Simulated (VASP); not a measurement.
# Cs2NaCeBr6 (Fm-3m) in VASP: single point with r2SCAN

Aim: the single point of Cs2NaCeBr6 with r2SCAN.

Everything below comes from runs of VASP 6.6.1. Logs are shortened: lines on timing, memory, paths and dates and some standing lists are left out, and cuts for length are marked.

## Step 1: The cell of the first run

Symmetry: Fm-3m, No. 225, cubic system. Conventional cell: a = 11.448 Å, b = 11.448 Å, c = 11.448 Å, α = 90.00°, β = 90.00°, γ = 90.00°. Na (site symmetry m-3m) has 6 Br at 2.92 Å within 3.9 Å. Br (site symmetry 4mm) has 1 Ce at 2.80 Å and 1 Na at 2.92 Å within 3.7 Å. Within 3.7 Å of Ce (site symmetry m-3m) lie 6 Br at 2.80 Å. Cs (site symmetry -43m) has 12 Br at 4.05 Å and 4 Na at 4.96 Å and 4 Ce at 4.96 Å within 5.3 Å.

## Step 2: Single point, r2SCAN

The input, POSCAR:

```
Cs2NaCeBr6
1.0
    0.0000000000      5.7239930000      5.7239930000
    5.7239930000      0.0000000000      5.7239930000
    5.7239930000      5.7239930000      0.0000000000
Na Br Ce Cs
1 6 1 2
Direct
    0.5000000000      0.5000000000      0.5000000000
    0.7554000000      0.2446000000      0.2446000000
    0.2446000000      0.7554000000      0.2446000000
    0.2446000000      0.7554000000      0.7554000000
    0.7554000000      0.2446000000      0.7554000000
    0.2446000000      0.2446000000      0.7554000000
    0.7554000000      0.7554000000      0.2446000000
    0.0000000000      0.0000000000      0.0000000000
    0.2500000000      0.2500000000      0.2500000000
    0.7500000000      0.7500000000      0.7500000000
```

The input, INCAR.step1:

```
  PREC = Accurate
  ENCUT = 800
  ISMEAR = 0
  SIGMA = 0.0127
  LREAL = False
  LASPH = True
  NELM = 300
  NBANDS = 50
  GGA = PE
  ALGO = All
  EDIFF = 1E-5
  LWAVE = True
  LCHARG = False
  GGA_COMPAT = False
  LMAXMIX = 6
  ISEARCH = 1
  KPAR = 4
```

The input, INCAR.step2:

```
  PREC = Accurate
  ENCUT = 800
  EDIFF = 1E-6
  ISMEAR = 0
  SIGMA = 0.0127
  LREAL = False
  LASPH = True
  NELM = 300
  ALGO = All
  ISIF = 2
  LWAVE = False
  LCHARG = True
  METAGGA = R2SCAN
  LMIXTAU = True
  LVHAR = True
  NBANDS = 50
  ISTART = 1
  GGA_COMPAT = False
  LMAXMIX = 6
  ISEARCH = 1
  KPAR = 4
```

The input, KPOINTS:

```
regular mesh
0
Gamma
  3 3 3
```

Potentials or basis: VASP PAW PBE potentials, release 64 (Na_pv, Br, Ce, Cs_sv).

On the command line:

```sh
$ cat potpaw_PBE.64/Na_pv/POTCAR potpaw_PBE.64/Br/POTCAR potpaw_PBE.64/Ce/POTCAR potpaw_PBE.64/Cs_sv/POTCAR > POTCAR
$ cp INCAR.step1 INCAR
$ mpirun -np 4 vasp_std > vasp.out
$ cp INCAR.step2 INCAR
$ mpirun -np 4 vasp_std > vasp.out
```

OUTCAR:

```text
PREC = Accurate
   ENCUT = 800
   EDIFF = 1E-6
   ISMEAR = 0
   LREAL = False
   LASPH = True
   NELM = 300
   ISIF = 2
   METAGGA = R2SCAN
   ISTART = 1

 ion  position               nearest neighbor table
   1  0.500  0.500  0.500-
   2  0.755  0.245  0.245-   8 2.80
   3  0.245  0.755  0.245-   8 2.80
   4  0.245  0.755  0.755-   8 2.80
   5  0.755  0.245  0.755-   8 2.80
   6  0.245  0.245  0.755-   8 2.80
   7  0.755  0.755  0.245-   8 2.80
   8  0.000  0.000  0.000-   2 2.80   3 2.80   4 2.80   5 2.80   6 2.80   7 2.80
   9  0.250  0.250  0.250-
  10  0.750  0.750  0.750-

  LATTYP: Found a face centered cubic cell.
 ALAT       =    11.4479860000

  Lattice vectors:

 A1 = (   0.0000000000,   5.7239930000,   5.7239930000)
 A2 = (   5.7239930000,   0.0000000000,   5.7239930000)
 A3 = (   5.7239930000,   5.7239930000,   0.0000000000)

Analysis of symmetry for initial positions (statically):
=====================================================================
 Subroutine PRICEL returns:
 Original cell was already a primitive cell.

 Routine SETGRP: Setting up the symmetry group for a
 face centered cubic supercell.

 Subroutine GETGRP returns: Found 48 space group operations
 (whereof 48 operations were pure point group operations)
 out of a pool of 48 trial point group operations.

The static configuration has the point symmetry O_h .

Analysis of symmetry for dynamics (positions and initial velocities):
=====================================================================
 Subroutine PRICEL returns:
 Original cell was already a primitive cell.

 Routine SETGRP: Setting up the symmetry group for a
 face centered cubic supercell.

 Subroutine GETGRP returns: Found 48 space group operations
 (whereof 48 operations were pure point group operations)
 out of a pool of 48 trial point group operations.

The dynamic configuration has the point symmetry O_h .

 Subroutine INISYM returns: Found 48 space group operations
 (whereof 48 operations are pure point group operations),
 and found     1 'primitive' translations

----------------------------------------------------------------------------------------

                                     Primitive cell

  volume of cell :     375.0829

  direct lattice vectors                    reciprocal lattice vectors
     0.000000000  5.723993000  5.723993000    -0.087351609  0.087351609  0.087351609
     5.723993000  0.000000000  5.723993000     0.087351609 -0.087351609  0.087351609
     5.723993000  5.723993000  0.000000000     0.087351609  0.087351609 -0.087351609

  length of vectors
     8.094948532  8.094948532  8.094948532     0.151297425  0.151297425  0.151297425

  position of ions in fractional coordinates (direct lattice)
     0.500000000  0.500000000  0.500000000
     0.755400000  0.244600000  0.244600000
     0.244600000  0.755400000  0.244600000
     0.244600000  0.755400000  0.755400000
     0.755400000  0.244600000  0.755400000
     0.244600000  0.244600000  0.755400000
     0.755400000  0.755400000  0.244600000
     0.000000000  0.000000000  0.000000000
     0.250000000  0.250000000  0.250000000
     0.750000000  0.750000000  0.750000000

  ion indices of the primitive-cell ions
   primitive index   ion index
                 1           1
                 2           2
                 3           3
                 4           4
                 5           5
                 6           6
                 7           7
                 8           8
                 9           9
                10          10

----------------------------------------------------------------------------------------

 KPOINTS: regular mesh

Automatic generation of k-mesh.
 Grid dimensions read from file:
 generate k-points for:    3    3    3

 Generating k-lattice:

  Cartesian coordinates                     Fractional coordinates (reciprocal lattice)
    -0.029117203  0.029117203  0.029117203     0.333333333  0.000000000  0.000000000
     0.029117203 -0.029117203  0.029117203     0.000000000  0.333333333  0.000000000
     0.029117203  0.029117203 -0.029117203     0.000000000  0.000000000  0.333333333

  Length of vectors
     0.050432475  0.050432475  0.050432475

  Shift w.r.t. Gamma in fractional coordinates (k-lattice)
     0.000000000  0.000000000  0.000000000

 Subroutine IBZKPT returns following result:
 ===========================================

 Found      4 irreducible k-points:

 Following reciprocal coordinates:
            Coordinates               Weight
  0.000000  0.000000  0.000000      1.000000
  0.333333  0.000000  0.000000      8.000000
  0.333333  0.333333  0.000000      6.000000
 -0.333333  0.333333  0.000000     12.000000
   k-points           NKPTS =      4   k-points in BZ     NKDIM =      4   number of bands    NBANDS=     50
   number of dos      NEDOS =    301   number of ions     NIONS =     10
   total plane-waves  NPLWV = 512000
   dimension x,y,z NGX =    80 NGY =   80 NGZ =   80
   dimension x,y,z NGXF=   160 NGYF=  160 NGZF=  160
   ions per type =               1   6   1   2
   NGX,Y,Z   is equivalent  to a cutoff of  16.43, 16.43, 16.43 a.u.
   NGXF,Y,Z  is equivalent  to a cutoff of  32.86, 32.86, 32.86 a.u.
 SYSTEM =  unknown system
   PREC   = accura    normal or accurate (medium, high low for compatibility)
   ISTART =      1    job   : 0-new  1-cont  2-samecut
   ICHARG =      0    charge: 1-file 2-atom 10-const
   ISPIN  =      1    spin polarized calculation?
   LNONCOLLINEAR =      F non collinear calculations
   LSORBIT =      F    spin-orbit coupling
   LASPH  =      T    aspherical Exc in radial PAW
   ENCUT  =  800.0 eV  58.80 Ry    7.67 a.u.  18.67 18.67 18.67*2*pi/ulx,y,z
   NELM   =    300;   NELMIN=  2; NELMDL=  0     # of ELM steps
   EDIFF  = 0.1E-05   stopping-criterion for ELM
   LREAL  =      F    real-space projection
   EDIFFG = 0.1E-04   stopping-criterion for IOM
   NSW    =      0    number of steps for IOM
   IBRION =     -1    ionic relax: 0-MD 1-quasi-New 2-CG
   NFREE  =      0    steps in history (QN), initial steepest desc. (CG)
   ISIF   =      2    stress and relaxation
   ISYM   =      2    0-nonsym 1-usesym 2-fastsym
   POTIM  = 0.5000    time-step for ionic-motion
   TEBEG  =    0.0;   TEEND  =   0.0 temperature during run
   PSTRESS=    0.0 pullay stress
   NELECT =      79.0000    total number of electrons
   NUPDOWN=      -1.0000    fix difference up-down
   EMIN   =  10.00;   EMAX   =-10.00  energy-range for DOS
   EFERMI =   0.00;   METHOD = LEGACY
   ISMEAR =     0;   SIGMA  =   0.01  broadening in eV -4-tet -1-fermi 0-gaus
   EFERMI_NEDOS =   21; number of points for ismear=-14 and -15
   IALGO  =     58    algorithm
   IMIX   =      4    mixing-type and parameters
     AMIX     =   0.40;   BMIX     =  1.00
     AMIX_MAG =   1.60;   BMIX_MAG =  1.00
  volume/ion in A,a.u.               =      37.51       253.12
  Fermi-wavevector in a.u.,A,eV,Ry     =   0.974035  1.840660 12.908461  0.948745
  Thomas-Fermi vector in A             =   2.104463
   LORBIT       =      0    0 simple, 1 ext, 2 COOP (PROOUT), +10 PAW based schemes
   METAGGA = R2SCAN    functional components
   LHFCALC =     F    Hartree Fock is set to
   AEXX    =    0.0000 exact exchange contribution
   IVDW    =     0    specifies the selected vdW correction
   LEPSILON=     F    determine dielectric tensor
   LRPA    =     F    only Hartree local field effects (RPA)
 non-spin polarized calculation
 Gauss-broadening in eV      SIGMA  =   0.01
  energy-cutoff  :      800.00
  volume of cell :      375.08
 maximum number of plane-waves:     19339
 NGX is ok and might be reduce to    80
   NGX = 37   NGY = 37   NGZ = 37

 number of electron      79.0000000 magnetization

 Free energy of the ion-electron system (eV)
  ---------------------------------------------------
  ext. energy  EPLUGINS =         0.00000000
  ---------------------------------------------------
  free energy    TOTEN  =      -184.17310097 eV

  energy without entropy =     -184.16607061  energy(sigma->0) =     -184.16958579

 E-fermi :   3.1649     XC(G=0):  -8.1230

 val. band max:        3.1626716692   @ k =   0.3333   0.0000   0.0000
 cond. band min:       3.1643141173   @ k =   0.3333   0.3333   0.0000
 fundamental gap:      0.0016424481
 Fermi energy:         3.1648637748

 k-point     1 :       0.0000    0.0000    0.0000
  band No.  band energies     occupation
      1     -33.7204      2.00000
      2     -23.3252      2.00000
      3     -23.3252      2.00000
      4     -23.3252      2.00000
      5     -21.0485      2.00000
      6     -21.0437      2.00000
[... 42 lines left out ...]
     49       4.3477      0.00000
     50       4.4146      0.00000

 k-point     2 :       0.3333    0.0000    0.0000
  band No.  band energies     occupation
      1     -33.7204      2.00000
      2     -23.3252      2.00000
      3     -23.3252      2.00000
      4     -23.3252      2.00000
      5     -21.0471      2.00000
      6     -21.0448      2.00000
[... 42 lines left out ...]
     49       4.5992      0.00000
     50       5.2961      0.00000

 k-point     3 :       0.3333    0.3333    0.0000
  band No.  band energies     occupation
      1     -33.7204      2.00000
      2     -23.3252      2.00000
      3     -23.3252      2.00000
      4     -23.3252      2.00000
      5     -21.0471      2.00000
      6     -21.0447      2.00000
[... 42 lines left out ...]
     49       4.8504      0.00000
     50       5.4369      0.00000

 k-point     4 :      -0.3333    0.3333    0.0000
  band No.  band energies     occupation
      1     -33.7204      2.00000
      2     -23.3252      2.00000
      3     -23.3252      2.00000
      4     -23.3252      2.00000
      5     -21.0459      2.00000
      6     -21.0459      2.00000
[... 42 lines left out ...]
     49       4.8923      0.00000
     50       6.0113      0.00000

------------------------ aborting loop because EDIFF is reached ----------------------------------------

  FORCE on cell =-STRESS in cart. coord.  units (eV):
  Direction    XX          YY          ZZ          XY          YZ          ZX
  --------------------------------------------------------------------------------------
  -------------------------------------------------------------------------------------
  Total        3.2667726      3.2667726      3.2667726     -0.0000000     -0.0000000      0.0000000
  in kB       13.9541121     13.9541121     13.9541121     -0.0000000     -0.0000000      0.0000000
  external PRESSURE =      13.9541121 kB  Pullay stress =       0.0000000 kB

 VOLUME and BASIS-vectors are now :
 -----------------------------------------------------------------------------
  energy-cutoff  :      800.00
  volume of cell :      375.08
      direct lattice vectors                 reciprocal lattice vectors
     0.000000000  5.723993000  5.723993000    -0.087351609  0.087351609  0.087351609
     5.723993000  0.000000000  5.723993000     0.087351609 -0.087351609  0.087351609
     5.723993000  5.723993000  0.000000000     0.087351609  0.087351609 -0.087351609

 POSITION                                       TOTAL-FORCE (eV/Angst)
 -----------------------------------------------------------------------------------
      5.72399      5.72399      5.72399         0.000000      0.000000      0.000000
      2.80018      5.72399      5.72399         0.750473      0.000000      0.000000
      5.72399      2.80018      5.72399         0.000000      0.750473      0.000000
      8.64781      5.72399      5.72399        -0.750473      0.000000      0.000000
      5.72399      8.64781      5.72399         0.000000     -0.750473      0.000000
      5.72399      5.72399      2.80018         0.000000      0.000000      0.750473
      5.72399      5.72399      8.64781         0.000000      0.000000     -0.750473
      0.00000      0.00000      0.00000         0.000000      0.000000      0.000000
      2.86200      2.86200      2.86200         0.000000      0.000000      0.000000
      8.58599      8.58599      8.58599         0.000000     -0.000000     -0.000000
 -----------------------------------------------------------------------------------
    total drift:                                0.000000     -0.000000     -0.000000

  FREE ENERGIE OF THE ION-ELECTRON SYSTEM (eV)
  ---------------------------------------------------
  free  energy   TOTEN  =      -184.1731009707 eV

  energy  without entropy=     -184.1660705815  energy(sigma->0) =     -184.16958578
```

Run time: 21 min. Hardware: 4 MPI ranks of Intel Xeon Platinum 8259CL at 2.50GHz (Skylake/Cascade Lake), shared host; peak memory 1.4 GiB.

Results:

```yaml
Free_energy: -184.1731 eV
Pressure: 1.4 GPa
Largest_force: 0.750 eV/Å
Band_gap_on_the_k_mesh: zero (an odd number of electrons rules out a gap without spin polarisation)
```

Forces on the atoms (eV/Å):
```
Na   0.000  0.000  0.000
Br   0.750  0.000  0.000
Br   0.000  0.750  0.000
Br  -0.750  0.000  0.000
Br   0.000 -0.750  0.000
Br   0.000  0.000  0.750
Br   0.000  0.000 -0.750
Ce   0.000  0.000  0.000
Cs   0.000  0.000  0.000
Cs   0.000  0.000  0.000
```

Levels at points of the mesh, in eV from the Fermi level:
| k point | band 36 | band 37 | band 38 | band 39 | band 40 | band 41 | band 42 | band 43 | band 44 | band 45 |
| --- | --- | --- | --- | --- | --- | --- | --- | --- | --- | --- |
| (0.00, 0.00, 0.00) | -4.30 | -4.01 | -4.01 | -4.01 | -0.01 | 0.29 | 0.29 | 0.29 | 0.58 | 0.58 |

Caveat: the PAW data sets were made with another functional, which shifts forces and pressure a little; spin-orbit coupling is left out, which moves the levels of the heavy elements; an odd number of electrons without spin polarisation forces a metal; a magnetic or distorted state may lie lower; the run has no spin polarisation; semilocal functionals describe open f shells poorly, which spoils levels, moments and volumes. Spin polarisation is off, so any magnetic state and its effect on volume and gap are missing.
